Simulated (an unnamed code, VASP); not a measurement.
# B15N16 in two plane-wave programs

One calculation is typed for both programs; each brings its own data sets and cutoff. How far apart do they land? The cell is taken from a series of runs on this material, whose earlier steps may have relaxed or scaled it; both programs get it as it stands.

Method: plane waves, with VASP 6.6.1 beside it; G0W0 gap at PBE, in the unnamed code.

### 1. The structure

The cell holds 31 atoms: 15 B and 16 N. Its edges and angles: a = 6.261 Å, b = 6.261 Å, c = 6.261 Å, α = 109.5°, β = 109.5°, γ = 109.5°. It derives from BN. Nearest the centre at fractional (0.000, 0.000, 0.000): N16 at 1.70 Å, N21 at 1.70 Å, N28 at 1.70 Å, N19 at 1.70 Å, B9 at 2.52 Å, B11 at 2.52 Å, B12 at 2.52 Å, B1 at 2.52 Å. The cell carries charge −3.

Coordinates:

```
B N
1.0
    -3.61500    3.61500   -3.61500
     3.61500    3.61500    3.61500
     3.61500   -3.61500   -3.61500
B N
15 16
Direct
  0.24112 0.49347 0.24112
  0.50000 0.00000 0.50000
  0.74765 0.50653 0.74765
  0.75888 0.25235 0.00000
  0.00000 0.75888 0.25235
  0.24112 0.24112 0.49347
  0.50653 0.74765 0.74765
  0.50000 0.50000 0.00000
  0.75888 0.00000 0.25235
  0.00000 0.50000 0.50000
  0.25235 0.00000 0.75888
  0.25235 0.75888 0.00000
  0.49347 0.24112 0.24112
  0.74765 0.74765 0.50653
  0.00000 0.25235 0.75888
  0.00000 0.27224 0.00000
  0.25253 0.75544 0.25253
  0.49709 0.24456 0.49709
  0.72776 0.72776 0.72776
  0.74747 0.50291 0.00000
  0.00000 0.00000 0.27224
  0.24456 0.49709 0.49709
  0.50291 0.00000 0.74747
  0.50291 0.74747 0.00000
  0.75544 0.25253 0.25253
  0.00000 0.74747 0.50291
  0.25253 0.25253 0.75544
  0.27224 0.00000 0.00000
  0.49709 0.49709 0.24456
  0.74747 0.00000 0.50291
  0.00000 0.50291 0.74747
```

### 2. VASP: G0W0 gap, PBE

Quasiparticle shifts depend on high empty states and on the cores, so they are the hardest test of two PAW sets.

Lines of VASP's logs that name or quote its potential files are left out.

File INCAR:

```
SYSTEM = B15N16
PREC = Accurate
ENCUT = 450
ISMEAR = 0
SIGMA = 0.01
LREAL = Auto
GGA = PE
NELECT = 128
NBANDS = 371
ALGO = EVGW0
NELMGW = 1
ENCUTGW = 104
NOMEGA = 64
PRECFOCK = Fast
NBANDSGW = 72
LWAVE = .FALSE.
LCHARG = .FALSE.
```

File POSCAR:

```
B15N16
1.0
   -3.6150000000      3.6150000000     -3.6150000000
    3.6150000000      3.6150000000      3.6150000000
    3.6150000000     -3.6150000000     -3.6150000000
B N
15 16
Direct
    0.2411207752      0.4934745566      0.2411207752
    0.5000000000      0.0000000000      0.5000000000
    0.7476462186      0.5065254434      0.7476462186
    0.7588792248      0.2523537814      0.0000000000
    0.0000000000      0.7588792248      0.2523537814
    0.2411207752      0.2411207752      0.4934745566
    0.5065254434      0.7476462186      0.7476462186
    0.5000000000      0.5000000000      0.0000000000
    0.7588792248      0.0000000000      0.2523537814
    0.0000000000      0.5000000000      0.5000000000
    0.2523537814      0.0000000000      0.7588792248
    0.2523537814      0.7588792248      0.0000000000
    0.4934745566      0.2411207752      0.2411207752
    0.7476462186      0.7476462186      0.5065254434
    0.0000000000      0.2523537814      0.7588792248
    0.0000000000      0.2722445160      0.0000000000
    0.2525265575      0.7554381648      0.2525265575
    0.4970883927      0.2445618352      0.4970883927
    0.7277554840      0.7277554840      0.7277554840
    0.7474734425      0.5029116073      0.0000000000
    0.0000000000      0.0000000000      0.2722445160
    0.2445618352      0.4970883927      0.4970883927
    0.5029116073      0.0000000000      0.7474734425
    0.5029116073      0.7474734425      0.0000000000
    0.7554381648      0.2525265575      0.2525265575
    0.0000000000      0.7474734425      0.5029116073
    0.2525265575      0.2525265575      0.7554381648
    0.2722445160      0.0000000000      0.0000000000
    0.4970883927      0.4970883927      0.2445618352
    0.7474734425      0.0000000000      0.5029116073
    0.0000000000      0.5029116073      0.7474734425
```

File KPOINTS:

```
Automatic mesh
0
Gamma
2 2 2
0 0 0
```

PAW data sets: B_GW and N_GW (PBE family, release 64).

Command:

```bash
export OMP_NUM_THREADS=3
mpirun -np 1 vasp_std
```

Numbers of over 12 decimals in the logs are rounded to 6 here.

The log of the run:

```text
[banner, memory and clock lines left out]
running    1 mpi-ranks, on    1 nodes
[...]
Offloading initialized ...    1 GPUs detected
[...]
|                                                                             |
|           W    W    AA    RRRRR   N    N  II  N    N   GGGG   !!!           |
|           W    W   A  A   R    R  NN   N  II  NN   N  G    G  !!!           |
|           W    W  A    A  R    R  N N  N  II  N N  N  G       !!!           |
|           W WW W  AAAAAA  RRRRR   N  N N  II  N  N N  G  GGG   !            |
|           WW  WW  A    A  R   R   N   NN  II  N   NN  G    G                |
|           W    W  A    A  R    R  N    N  II  N    N   GGGG   !!!           |
|                                                                             |
|     The default for ENCUTGWSOFT is different in this version of VASP.       |
|     please manually set ENCUTGWSOFT =104 in the INCAR file.                 |
|                                                                             |

[...]
137.935    0.000  169.701    0.000  221.072    0.000  318.040    0.000
 responsefunction array rank=     466
 LDA part: xc-table for (Slater+PW92), standard interpolation

 allocating  64 responsefunctions rank=   466
 shmem allocating  64 responsefunctions rank=   466
 response function shared by NCSHMEM nodes    1
 Doing            64  frequencies on each core in blocks of            64
NQ=   1    0.0000    0.0000    0.0000,
|.........|.........|.........|.........|.........|.........|.........|.........
 performed        474000 updates of chi_q(r,r)
 total number of BLAS operations        799.98 Gflops
NQ=   2    0.5000    0.0000    0.0000,
|.........|.........|.........|.........|.........|.........|.........|.........
 performed       1108000 updates of chi_q(r,r)
 total number of BLAS operations       1801.29 Gflops
NQ=   3    0.5000    0.5000    0.5000,
|.........|.........|.........|.........|.........|.........|.........|.........
 performed       1582000 updates of chi_q(r,r)
 total number of BLAS operations       2625.86 Gflops
 resolving degeneracies of screened two electron integrals

 calculate QP shifts <psi_nk| G(iteration)W_0 |psi_nk>: iteration 1
 entering main loop
[key lines of the parts left out:]
E-fermi :   9.9551
```

Hardware: 1 × NVIDIA H100 80GB HBM3 (shared with other runs) with 1 MPI rank × 3 threads of AMD EPYC 7R13 (Zen 3), shared host.

Parts of OUTCAR (step 2):

```text
 QP shifts <psi_nk| G(iteration)W_0 |psi_nk>: iteration 1
 for sc-GW calculations column KS-energies equals QP-energies in previous step
 and V_xc(KS)=  KS-energies - (<T + V_ion + V_H > + <T+V_H+V_ion>^1  + <V_x>^1)
 k-point   1 :       0.0000    0.0000    0.0000
  band No.  KS-energies  QP-energies   sigma(KS)   V_xc(KS)     V^pw_x(r,r')   Z            occupation Imag(sigma)
    ...
     61       6.3574       5.9584     -18.3539     -17.8671     -21.8552       0.8198       2.0000       0.0729
     62       8.2772       7.8656     -18.3317     -17.8255     -21.9911       0.8133       2.0000       0.0761
     63       8.2772       7.8656     -18.3317     -17.8255     -21.9911       0.8133       2.0000       0.0761
     64       8.2772       7.8656     -18.3317     -17.8255     -21.9911       0.8133       2.0000       0.0761
     65      11.6330      12.6471     -11.4476     -12.6439      -7.3444       0.8477       0.0000      -0.0640
     66      11.6330      12.6471     -11.4476     -12.6439      -7.3444       0.8477       0.0000      -0.0640
     67      11.6330      12.6471     -11.4476     -12.6439      -7.3444       0.8477       0.0000      -0.0640
     68      15.8188      17.1299     -11.4847     -13.0462      -6.8586       0.8397       0.0000      -0.0762
    ...

[... 3 further parts left out ...]
[key lines of the parts left out:]
E-fermi :   9.9551
```

The cell is charged against a uniform background.

### 3. The unnamed code: G0W0 gap, PBE

The unnamed code runs on its default PAW (the set named soft_2) files.

The same cell, functional and mesh now go to the unnamed code, which takes its cutoff from its data sets.

File input.yaml:

```yaml
crystal:
  lattice:
    - [-3.615, 3.615, -3.615]
    - [3.615, 3.615, 3.615]
    - [3.615, -3.615, -3.615]
  atoms:
    - { symbol: B, position: [0.2411207752, 0.4934745566, 0.2411207752] }
    - { symbol: B, position: [0.5, 0.0, 0.5] }
    - { symbol: B, position: [0.7476462186, 0.5065254434, 0.7476462186] }
    - { symbol: B, position: [0.7588792248, 0.2523537814, 0.0] }
    - { symbol: B, position: [0.0, 0.7588792248, 0.2523537814] }
    - { symbol: B, position: [0.2411207752, 0.2411207752, 0.4934745566] }
    - { symbol: B, position: [0.5065254434, 0.7476462186, 0.7476462186] }
    - { symbol: B, position: [0.5, 0.5, 0.0] }
    - { symbol: B, position: [0.7588792248, 0.0, 0.2523537814] }
    - { symbol: B, position: [0.0, 0.5, 0.5] }
    - { symbol: B, position: [0.2523537814, 0.0, 0.7588792248] }
    - { symbol: B, position: [0.2523537814, 0.7588792248, 0.0] }
    - { symbol: B, position: [0.4934745566, 0.2411207752, 0.2411207752] }
    - { symbol: B, position: [0.7476462186, 0.7476462186, 0.5065254434] }
    - { symbol: B, position: [0.0, 0.2523537814, 0.7588792248] }
    - { symbol: "N", position: [0.0, 0.272244516, 0.0] }
    - { symbol: "N", position: [0.2525265575, 0.7554381648, 0.2525265575] }
    - { symbol: "N", position: [0.4970883927, 0.2445618352, 0.4970883927] }
    - { symbol: "N", position: [0.727755484, 0.727755484, 0.727755484] }
    - { symbol: "N", position: [0.7474734425, 0.5029116073, 0.0] }
    - { symbol: "N", position: [0.0, 0.0, 0.272244516] }
    - { symbol: "N", position: [0.2445618352, 0.4970883927, 0.4970883927] }
    - { symbol: "N", position: [0.5029116073, 0.0, 0.7474734425] }
    - { symbol: "N", position: [0.5029116073, 0.7474734425, 0.0] }
    - { symbol: "N", position: [0.7554381648, 0.2525265575, 0.2525265575] }
    - { symbol: "N", position: [0.0, 0.7474734425, 0.5029116073] }
    - { symbol: "N", position: [0.2525265575, 0.2525265575, 0.7554381648] }
    - { symbol: "N", position: [0.272244516, 0.0, 0.0] }
    - { symbol: "N", position: [0.4970883927, 0.4970883927, 0.2445618352] }
    - { symbol: "N", position: [0.7474734425, 0.0, 0.5029116073] }
    - { symbol: "N", position: [0.0, 0.5029116073, 0.7474734425] }
total_charge: -3
kpoints:
  mp_grid: { grid: [2, 2, 2] }
hamiltonian:
  xc: pbe
scf:
  occupations: { method: fixed }
gw:
  n_empty_bands: 307
  ecut_chi: 104.0
  qp_bands: [v4, c4]
  screening: { model: contour_deformation }
```

Command:

```bash
dft run input.yaml --threads 16 --pin off --max-ram 35020MiB --backend cpu --events-out ev --progress --plain --runs-dir out
```

The log of the run:

```text
Engine: dft, aarch64-unknown-linux-gnu
Pseudopotentials: kind: paw
Pseudopotential: B, paw, valence charge 3, recommended cutoff 420 eV (normal), B.paw
Pseudopotential: N, paw, valence charge 5, recommended cutoff 420 eV (normal), N.paw
Functional definition: PBE
  parameter kappa = 0.804
  parameter beta = 0.066725
  exchange = pbe_x(kappa = kappa, mu = beta*pi^2/3)
  correlation = pbe_c(beta = beta)
Crystal: 31 atoms, lattice volume = 188.967 Å³
Basis set: ecut = 420 eV, 3589 PW (Γ)
Bands: 95, of which v1, the nominal top of the filled ones, is band 64 counted from 1 (63 counted from 0)
Symmetry: 24 space group operations
Space group: I-43m (ITA 217), of the structure as read, at distance tolerance 5.7e-5 Å
k-points: 3 of 8
Non-local potential: B, projectors of the file, l = 0: 2, l = 1: 2, l = 2: 1
Non-local potential: N, projectors of the file, l = 0: 2, l = 1: 2, l = 2: 1
PAW form: soft (Blöchl's): semilocal exchange-correlation on the pseudo side does not see the compensation charge
PAW one-centre angular grid: B, 110 points (default); XC on 64 Gauss nodes
PAW one-centre angular grid: N, 110 points (default); XC on 64 Gauss nodes
Initial density: superposition of atomic densities (neutral atoms scaled as one to the charged cell's electrons: chi_scale 0, normalization atom), corrected by the library's trained network
Initial wavefunctions: pseudopotential atomic-orbital guess
Functional: x = pbe(κ = 0.804, μ = 0.219515), c = pbe(β = 0.066725)
SCF iter   1: F=—  HF=-8479.104025 eV  |F-HF|=—  |Δ(HF+E_count)|=         —  Δρ=3.66e-2  dr2=2.81e0  ethr=1.77e-3  ⟨swp⟩=4.3  Hψ=1049  notcnv=0  defer=85
preconditioner: auto → Resta (q_TF=auto, 2.557 Å⁻¹)  ε∞=4.0  [insulator: Δε(μ)=3.852 eV  Ē_g=17.530 eV  n_scr=54 (ndim 8)  ℏωp=30.6 eV  f_vac=0.000  ε∞_Penn≈4.0]
SCF iter   2: F=—  HF=-8478.349409 eV  |F-HF|=—  |Δ(HF+E_count)|=   7.55e-1  Δρ=1.46e-2  dr2=3.59e-1  ethr=1.77e-3  ⟨swp⟩=2.3  Hψ=448  notcnv=0  defer=85
SCF iter   3: F=—  HF=-8478.234603 eV  |F-HF|=—  |Δ(HF+E_count)|=   1.15e-1  Δρ=5.30e-3  dr2=5.87e-2  ethr=2.81e-4  ⟨swp⟩=2.3  Hψ=319  notcnv=0  defer=85
SCF iter   4: F=—  HF=-8478.211370 eV  |F-HF|=—  |Δ(HF+E_count)|=   2.32e-2  Δρ=9.88e-4  dr2=1.39e-3  ethr=4.58e-5  ⟨swp⟩=2.0  Hψ=496  notcnv=0  defer=86
SCF iter   5: F=—  HF=-8478.211540 eV  |F-HF|=—  |Δ(HF+E_count)|=   1.70e-4  Δρ=1.38e-4  dr2=2.42e-5  ethr=1.09e-6  ⟨swp⟩=2.0  Hψ=355  notcnv=0  defer=86
SCF iter   6: F=—  HF=-8478.211565 eV  |F-HF|=—  |Δ(HF+E_count)|=   2.49e-5  Δρ=2.35e-5  dr2=8.66e-7  ethr=1.89e-8  ⟨swp⟩=2.0  Hψ=401  notcnv=0  defer=77
SCF iter   7: F=-8478.211566 eV  HF=-8478.211566 eV  |F-HF|=2.19e-8  |Δ(HF+E_count)|=   1.08e-6  Δρ=4.44e-6  dr2=3.19e-8  ethr=7.81e-11  ⟨swp⟩=15.0  Hψ=1678  notcnv=0
SCF 1 converged in 7 iterations: F = -8478.211566 eV  dr2 = 3.19e-8
  greatest PAW one-centre occupation: 0.796 electrons in one spin orbital (limit 2), on the N atom at site 20 (counted from 0), in its partial waves of l = 0
NSCF: frozen V_eff on 3 k-points
G₀W₀ screening: q 1/3
[... further progress lines ...]
NSCF: frozen V_eff on 1 k-points
SCF converged after 7 iterations
Free energy (F): -8478.211566 eV
Harris-Foulkes:  -8478.211566 eV  (|F-HF|=2.19e-8)
Internal energy: -8478.211566 eV  (E = F + TS)
E sigma→0 (E₀):  -8478.211566 eV
Fermi energy:    11.872512 eV
--- Per-component energies (eV) ---
  E_band       = 378.797197
  E_kinetic    = 2992.696583
  E_local      = -2998.517595  (includes V_loc(G=0)·N_el)
  E_nonlocal   = 907.867914
  E_hartree    = 852.377518
  E_xc         = -1497.110696
  E_vxc        = -1865.678777  (∫ρ·V_xc dr)
  E_paw        = -3229.991024  (= ΣΔE_a)
  E_vpaw       = -362.326892  (= ΣTr[D̂ρ^β])
  E_aug_tail   = 0.001647  (compensation charges beyond the density's cutoff)
  E_ewald      = -5505.535913
  E_smearing   = -0.000000  (= −TS)
  E_closure    = -0.000000  (closes the sum)
  E_deformation_potential = -60.189616  (in the stress; not in F)
  Σ components = -8478.211566   (vs F -8478.211566, Δ=0.00e0)
--- Band table (eV) ---
  k-point 0: bands = [... 60 lower, 9.9614, 11.8725, 11.8725, 11.8725, 15.2456, 15.2456, 15.2456, 19.4365, ... 27 higher]
  k-point 1: bands = [... 60 lower, 10.0405, 11.1323, 11.5427, 11.7756, 17.3274, 17.6735, 17.6875, 17.9430, ... 27 higher]
  k-point 2: bands = [... 60 lower, 9.0298, 11.4505, 11.4505, 11.4505, 16.9880, 16.9880, 17.9921, 17.9921, ... 27 higher]
--- G₀W₀: contour deformation, 6 samples at zero and on the imaginary axis and 2 off it, 8 q-points, 307 empty bands' worth ---
  eigenvalues of the whole cell's RPA ε∞ on this k-mesh (on a slab, of 1 + 4πα/V) = 4.5512, 4.5512, 4.5512; static W/v taken at q = 0 is 0.219723
  bands read: the sum over 371 bands ends inside a degenerate multiplet in 1 slot, whose members it reads at an even weight; the widest, k=2: bands 370 to 372 (counted from 1) at 2/3 each
    ik  band        ε_KS         Σx   Σc(E_QP)       V_xc       Z   E_QP_lin       E_QP  E_QP is
     0    61      9.9614   -22.8649     3.5568   -18.8350  0.8211     9.4871     9.4883  root
     0    62     11.8725   -22.9260     3.7104   -18.7821  0.8159    11.4379    11.4390  root
     0    63     11.8725   -22.9260     3.7104   -18.7821  0.8159    11.4379    11.4390  root
     0    64     11.8725   -22.9260     3.7104   -18.7821  0.8159    11.4379    11.4390  root
     0    65     15.2456    -8.1141    -4.2926   -13.4027  0.8514    16.2457    16.2417  root
     0    66     15.2456    -8.1141    -4.2926   -13.4027  0.8514    16.2457    16.2417  root
     0    67     15.2456    -8.1141    -4.2926   -13.4027  0.8514    16.2457    16.2417  root
     0    68     19.4365    -8.0374    -4.8883   -14.2000  0.8439    20.7193    20.7109  root
     1    61     10.0405   -22.9491     3.4261   -19.1102  0.8245     9.6269     9.6277  root
     1    62     11.1323   -22.4707     3.8913   -17.9906  0.8106    10.5412    10.5435  root
     1    63     11.5427   -22.6033     3.8261   -18.2557  0.8131    11.0195    11.0212  root
     1    64     11.7756   -22.9323     3.7246   -18.7578  0.8155    11.3245    11.3256  root
     1    65     17.3274    -8.2558    -4.5984   -14.0327  0.8462    18.5125    18.5059  root
     1    66     17.6735    -8.5292    -4.6677   -14.4831  0.8426    18.9677    18.9596  root
     1    67     17.6875    -8.4598    -4.5960   -14.2995  0.8433    18.9385    18.9312  root
     1    68     17.9430    -8.4762    -4.6781   -14.4418  0.8422    19.2385    19.2305  root
     2    61      9.0298   -21.9627     4.3256   -16.7596  0.7994     8.1449     8.1523  root
     2    62     11.4505   -22.5892     3.8334   -18.2284  0.8125    10.9214    10.9232  root
     2    63     11.4505   -22.5892     3.8334   -18.2284  0.8125    10.9214    10.9232  root
     2    64     11.4505   -22.5892     3.8334   -18.2284  0.8125    10.9214    10.9232  root
     2    65     16.9880    -8.3172    -4.6504   -14.2569  0.8449    18.2850    18.2773  root
     2    66     16.9880    -8.3172    -4.6504   -14.2569  0.8449    18.2850    18.2773  root
     2    67     17.9921    -8.3724    -4.7250   -14.4276  0.8429    19.3307    19.3223  root
     2    68     17.9921    -8.3724    -4.7250   -14.4276  0.8429    19.3307    19.3223  root
```

Wall time 14 s (16 threads of Arm Neoverse V1, shared host); peak memory 1.2 GiB.

Reading the cycles: dr2 is the Hartree energy of the density residual (eV), the measure of convergence; HF is the Harris–Foulkes estimate of the energy, which meets the free energy F at convergence.

### 4. Differences

Known differences besides the PAW data sets themselves: fixed occupations in the unnamed code, narrow Gaussian smearing in VASP; the cutoff is 420 eV in the unnamed code and 450 eV in VASP (PREC = Accurate, projectors in real space); VASP leaves aspherical gradient terms in its spheres out (LASPH is not set), the unnamed code keeps them; the unnamed code integrates over frequency by contour deformation, VASP on a grid of NOMEGA points. Total energies have different zeros and are not compared.

The two programs side by side:

```tsv
quantity	unnamed code	VASP	difference
G0W0 gap on the mesh (eV)	4.80	4.78	+0.02
PBE gap under it (eV)	3.37	3.36	+0.02
```

### 5. What came out

```json
{"difference in G0W0 gap on the mesh (G0W0 gap, PBE)": "0.021 eV"}
```

The difference in G0W0 gap on the mesh is 0.021 eV (G0W0 gap, PBE), within the 0.15 eV picked in this series as the mark of a large difference. How closely two codes agree says nothing of how well the functional describes the real material.

[Lines on the potential files, build, host, timing and source positions are cut from VASP's logs without a mark.]

[Logs are printed without paths, hosts, clocks, repeated set-up lines and the standing remarks that a program may print on its own settings, such as how far it seeks lower states.]

[Hosts, paths, dates, database ids (printed as entryN), source tags and the programs' standing remarks are cut or masked in the printed files.]
